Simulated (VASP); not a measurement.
These are PBE GGA, VASP's PBE PAW potentials (set 64) (plane waves; VASP) values and carry that method's errors.

VASP input:

File POSCAR:
```
HgS
1
    4.4307100000     0.0000000000     0.0000000000
   -2.2153550000     3.8371070000     0.0000000000
    0.0000000000     0.0000000000     9.7455900000
Hg S
3 3
Direct
  0.2417290000   0.0032970000   0.6695930000
  0.0002500000   0.2483450000   0.3343300000
  0.7576990000   0.7482220000  -0.0014310000
  0.5369470000   0.0006770000   0.1614210000
 -0.0009300000   0.5408750000   0.8375710000
  0.4643050000   0.4585840000   0.4985160000
```

**INCAR**
```
ALGO  =  Normal
EDIFF  =  1E-6
ENCUT  =  300
GGA  =  PE
ISIF  =  2
ISMEAR  =  0
LASPH  =  .True.
LCHARG  =  .False.
LMAXMIX  =  6
LREAL  =  .False.
LWAVE  =  .False.
NELM  =  100
PREC  =  Accurate
SIGMA  =  0.01
SYSTEM  =  HgS
```

**KPOINTS**
```
Automatic mesh
0
Gamma
5 5 2
0 0 0
```

POTCAR, in this order: Hg S (PBE.64 set). Program: vasp_std.

What does the run give for the energy per atom (σ→0), pressure?

```
Property                        Value
---------------------  --------------
energy per atom (σ→0)  -2.270 eV/atom
pressure                    -1.03 GPa
```

File OSZICAR:
```
...
DAV:   8    -0.136225766429E+02    0.17726E-01   -0.16594E-01  1896   0.330E+00    0.736E-01
DAV:   9    -0.136198898351E+02    0.26868E-02   -0.25384E-02  1912   0.140E+00    0.194E-01
DAV:  10    -0.136201724016E+02   -0.28257E-03   -0.15434E-03  1984   0.217E-01    0.162E-01
DAV:  11    -0.136202787194E+02   -0.10632E-03   -0.45400E-04  1888   0.145E-01    0.484E-02
DAV:  12    -0.136203058390E+02   -0.27120E-04   -0.82845E-05  1816   0.581E-02    0.293E-02
DAV:  13    -0.136203069382E+02   -0.10992E-05   -0.33899E-06  1608   0.120E-02    0.184E-02
DAV:  14    -0.136203061371E+02    0.80103E-06   -0.28874E-06  1400   0.138E-02
   1 F= -.13620306E+02 E0= -.13620306E+02  d E =-.760624E-22
```

The structure comes from a computed database's HgS entry. The cell was not relaxed at this level, atoms are displaced from their ideal sites. The pressure isn't corrected for Pulay stress, which at this low cutoff of 300 eV makes it too negative and can be a sizeable part of it.
